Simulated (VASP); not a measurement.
These are PBE GGA, VASP's PBE PAW potentials (set 64) (plane waves; VASP) values and carry that method's errors.

The input files of a VASP run:

KPOINTS:
```
Automatic mesh
0
Gamma
5 5 3
0 0 0
```

File POSCAR:
```
PtSe2
1
    3.6347860000     0.0000000000     0.0000000000
   -1.8173930000     3.1478170000     0.0000000000
    0.0000000000     0.0000000000     5.6908640000
Pt Se
1 2
Direct
  0.0000000000   0.0000000000   0.0000000000
  0.6666670000   0.3333330000   0.7746100000
  0.3333330000   0.6666670000   0.2253900000
```

**INCAR**
```
# general
SYSTEM =PtSe2
PREC   =Accurate
ENCUT  =300
LREAL  =F
LASPH  =T

# electronic loop
EDIFF  =1E-6
NELM   =100
ALGO   =Normal
LMAXMIX=6

# smearing
ISMEAR =0
SIGMA  =0.01

# functional
GGA    =PE

# ions
ISIF   =2

# output
LWAVE  =F
LCHARG =F
```

POTCAR, in this order: Pt Se (PBE.64 set). Program: vasp_std.

Output

**OSZICAR**
```
       N       E                     dE             d eps       ncg     rms          rms(c)
DAV:   1     0.769501740995E+02    0.76950E+02   -0.74823E+03   384   0.800E+02
DAV:   2    -0.121685865729E+02   -0.89119E+02   -0.87035E+02   479   0.190E+02
DAV:   3    -0.149208783436E+02   -0.27523E+01   -0.27448E+01   451   0.363E+01
DAV:   4    -0.149397988909E+02   -0.18921E-01   -0.18919E-01   437   0.319E+00
DAV:   5    -0.149400637104E+02   -0.26482E-03   -0.26482E-03   465   0.361E-01    0.147E+01
DAV:   6    -0.142629357492E+02    0.67713E+00   -0.48313E+00   367   0.224E+01    0.805E+00
DAV:   7    -0.141227962686E+02    0.14014E+00   -0.85529E-01   367   0.100E+01    0.419E+00
DAV:   8    -0.141016372731E+02    0.21159E-01   -0.50863E-02   395   0.187E+00    0.770E-01
DAV:   9    -0.140988672529E+02    0.27700E-02   -0.11056E-02   437   0.115E+00    0.154E-01
DAV:  10    -0.140991461419E+02   -0.27889E-03   -0.13105E-03   423   0.287E-01    0.580E-02
DAV:  11    -0.140991596756E+02   -0.13534E-04   -0.48114E-05   493   0.674E-02    0.272E-02
DAV:  12    -0.140991632831E+02   -0.36075E-05   -0.19177E-05   395   0.365E-02    0.308E-03
DAV:  13    -0.140991638763E+02   -0.59319E-06   -0.15702E-06   348   0.975E-03
   1 F= -.14099164E+02 E0= -.14099164E+02  d E =-.141021E-13
```

### OUTCAR
```
------------------------ aborting loop because EDIFF is reached ----------------------------------------
  FORCE on cell =-STRESS in cart. coord.  units (eV):
  Direction    XX          YY          ZZ          XY          YZ          ZX
  --------------------------------------------------------------------------------------
  Total        5.1977358      5.1977357      3.0433432     -0.0000000     -0.0000000     -0.0000000
  in kB      127.8963798    127.8963788     74.8850262     -0.0000000     -0.0000000     -0.0000000
  external PRESSURE =     110.2259283 kB  Pullay stress =       0.0000000 kB
  volume of cell :       65.11
      direct lattice vectors                 reciprocal lattice vectors
     3.634786000  0.000000000  0.000000000     0.275119361  0.158840238  0.000000000
    -1.817393000  3.147817000  0.000000000     0.000000000  0.317680475  0.000000000
     0.000000000  0.000000000  5.690864000     0.000000000  0.000000000  0.175720242
 POSITION                                       TOTAL-FORCE (eV/Angst)
 -----------------------------------------------------------------------------------
      0.00000      0.00000      0.00000         0.000000      0.000000      0.000000
      1.81739      1.04927      4.40820         0.000000      0.000000     -1.121293
     -0.00000      2.09855      1.28266        -0.000000      0.000000      1.121293
 -----------------------------------------------------------------------------------
    total drift:                                0.000000     -0.000000      0.000000
  FREE ENERGIE OF THE ION-ELECTRON SYSTEM (eV)
  ---------------------------------------------------
  free  energy   TOTEN  =       -14.0991638763 eV

  energy  without entropy=      -14.0991638763  energy(sigma->0) =      -14.09916388
```
(Selected blocks of OUTCAR.)

At this cut-off the stress carries a Pulay error, which pulls relaxed volumes low.

The structure comes from a computed database's PtSe2 entry, but its cell was scaled and is compressed here, hence the large positive pressure; how it stands against other phases isn't given here. The cell was not relaxed at this level. The run is one of a series of settings (KPOINTS 5×5×3 Γ-centred mesh against the base run), some of them coarse on purpose.
